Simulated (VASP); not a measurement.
Level of theory: PBEsol GGA, VASP's PBE PAW potentials (set 64) (plane waves; VASP).

A VASP calculation is set up with these files.

**KPOINTS**
```
k-points along high-symmetry lines
10
Line-mode
Reciprocal
  0.000000   0.000000   0.000000 ! GAMMA
  0.500000   0.000000   0.000000 ! M

  0.500000   0.000000   0.000000 ! M
  0.333333   0.333333   0.000000 ! K

  0.333333   0.333333   0.000000 ! K
  0.000000   0.000000   0.000000 ! GAMMA

  0.000000   0.000000   0.000000 ! GAMMA
  0.000000   0.000000   0.500000 ! A

  0.000000   0.000000   0.500000 ! A
  0.500000   0.000000   0.500000 ! L

  0.500000   0.000000   0.500000 ! L
  0.333333   0.333333   0.500000 ! H

  0.333333   0.333333   0.500000 ! H
  0.000000   0.000000   0.500000 ! A

  0.500000   0.000000   0.500000 ! L
  0.500000   0.000000   0.000000 ! M

  0.333333   0.333333   0.500000 ! H
  0.333333   0.333333   0.000000 ! K
```

### INCAR
```
# general
SYSTEM   =  MnSi2
PREC     =  Accurate
ENCUT    =  400   # plane-wave cut-off (eV)
LREAL    =  F   # projection in real space or not
LASPH    =  T   # aspherical one-centre terms
ICHARG   =  11   # fixed density

# electronic loop
EDIFF    =  1E-7
NELM     =  100
ALGO     =  Normal
LMAXMIX  =  4

# smearing
ISMEAR   =  0   # Gaussian
SIGMA    =  0.05

# functional
GGA      =  PS   # PBEsol

# spin
ISPIN    =  2   # spin-polarised
MAGMOM   =  2.1 2*-0.0

# output
LWAVE    =  F
LCHARG   =  F
LORBIT   =  11
```

File POSCAR:
```
MnSi2
1.0
  4.1720214763   0.0000000000   0.0000000000
 -2.0860107382   3.6130765268   0.0000000000
  0.0000000000   0.0000000000   2.4660102891
Mn Si
1 2
Cart
  0.0000000000   0.0000000000   0.0000000000
 -0.0000020860   2.4087188889   1.2330051446
  2.0860128241   1.2043576379   1.2330051446
```

POTCAR, in this order: Mn_pv Si (PBE.64 set). Program: vasp_std. Read from the step before: CHGCAR.

The resulting files:

OUTCAR:
```
 ion  position               nearest neighbor table
   1  0.000  0.000  0.000-   2 2.71   3 2.71   2 2.71   3 2.71   2 2.71   2 2.71   3 2.71   3 2.71
                             3 2.71   3 2.71   2 2.71   2 2.71
   2  0.333  0.667  0.500-   3 2.41   3 2.41   3 2.41   1 2.71   1 2.71   1 2.71   1 2.71   1 2.71
                             1 2.71
   3  0.667  0.333  0.500-   2 2.41   2 2.41   2 2.41   1 2.71   1 2.71   1 2.71   1 2.71   1 2.71
                             1 2.71
  LATTYP: Found a hexagonal cell.
 ALAT       =     4.1720214763
 C/A-ratio  =     0.5910828367
 Subroutine PRICEL returns:
 Original cell was already a primitive cell.
 Subroutine GETGRP returns: Found 24 space group operations
The static configuration has the point symmetry D_6h.
The dynamic configuration has the point symmetry D_6h.
The overall configuration has the point symmetry D_6h.
 Subroutine INISYM returns: Found 24 space group operations
   k-points           NKPTS =     90   k-points in BZ     NKDIM =     90   number of bands    NBANDS=     15
   number of dos      NEDOS =    301   number of ions     NIONS =      3
   total plane-waves  NPLWV =  12544
   dimension x,y,z NGX =    28 NGY =   28 NGZ =   16
   dimension x,y,z NGXF=    56 NGYF=   56 NGZF=   32
   ions per type =               1   2
   PREC   = accura    normal or accurate (medium, high low for compatibility)
   ISTART =      0    job   : 0-new  1-cont  2-samecut
...
```

OSZICAR:
```
       N       E                     dE             d eps       ncg     rms          rms(c)
DAV:   1     0.103105666216E+03    0.10311E+03   -0.10223E+04  5894   0.118E+03
DAV:   2    -0.180210420610E+02   -0.12113E+03   -0.11842E+03  5659   0.307E+02
DAV:   3    -0.214669187072E+02   -0.34459E+01   -0.33520E+01  6982   0.570E+01
DAV:   4    -0.215031977830E+02   -0.36279E-01   -0.36268E-01  6024   0.591E+00
DAV:   5    -0.215038944956E+02   -0.69671E-03   -0.69670E-03  6968   0.808E-01
DAV:   6    -0.215039180391E+02   -0.23544E-04   -0.23543E-04  6459   0.136E-01
DAV:   7    -0.215039190279E+02   -0.98880E-06   -0.98796E-06  6982   0.255E-02
DAV:   8    -0.215039190776E+02   -0.49661E-07   -0.50700E-07  6070   0.534E-03
   1 F= -.21503919E+02 E0= -.21503172E+02  d E =-.149397E-02  mag=     1.9133
```

**OUTCAR**
```



 magnetization (x)

# of ion       s       p       d       tot
------------------------------------------
    1        0.001   0.007   2.006   2.014
    2        0.017  -0.022   0.000  -0.005
    3        0.017  -0.022   0.000  -0.005
--------------------------------------------------
tot          0.035  -0.037   2.006   2.004
```
(Selected blocks of OUTCAR.)

File OUTCAR:
```
 val. band max:       11.1038783811   @ k =   0.4815   0.0370   0.5000

 cond. band min:      11.1276068093   @ k =   0.0370   0.0370   0.5000



 spin component 1

 k-point     1 :       0.0000    0.0000    0.0000
  band No.  band energies     occupation
      1     -37.5259      1.00000
      2     -37.5259      1.00000
      3     -37.2546      1.00000
      4      -3.1045      1.00000
      5       5.3301      1.00000
      6       5.3302      1.00000
      7       6.5466      1.00000
      8       7.7748      1.00000
      9       9.4694      1.00000
     10       9.4694      1.00000
     11      10.5798      1.00000
     12      10.5798      1.00000
     13      11.8552      0.00000
     14      11.8553      0.00000
     15      15.2541      0.00000

 k-point     2 :       0.0556    0.0000    0.0000
  band No.  band energies     occupation
      1     -37.5260      1.00000
      2     -37.5259      1.00000
      3     -37.2546      1.00000
      4      -3.0712      1.00000
      5       4.9453      1.00000
      6       5.3235      1.00000
      7       6.9391      1.00000
      8       7.7341      1.00000
      9       9.3647      1.00000
     10       9.4321      1.00000
     11      10.5765      1.00000
     12      10.5791      1.00000
     13      11.9544      0.00000
     14      11.9676      0.00000
     15      15.3931      0.00000

 k-point     3 :       0.1111    0.0000    0.0000
  band No.  band energies     occupation
      1     -37.5264      1.00000
      2     -37.5260      1.00000
      3     -37.2547      1.00000
      4      -2.9715      1.00000
      5       4.2698      1.00000
      6       5.3044      1.00000
      7       7.4932      1.00000
      8       7.7358      1.00000
      9       9.1586      1.00000
     10       9.3372      1.00000
     11      10.5667      1.00000
     12      10.5769      1.00000
     13      12.2205      0.00000
     14      12.2338      0.00000
...
```

The density is held fixed in this step, so its total energy and stress have no physical meaning. The moments printed here come from occupations along the band path, not from a uniform mesh. The bands are metallic: the "val. band max" and "cond. band min" are only the nearest filled and empty levels at the sampled k-points, not the edges of a gap. The moments were started parallel, and other spin orders were not tried in this run.

The structure was generated: MnSi2 was put into the AlB2 type (P6/mmm), which need not be its known phase. It was relaxed first, which changed the volume by -47 %.
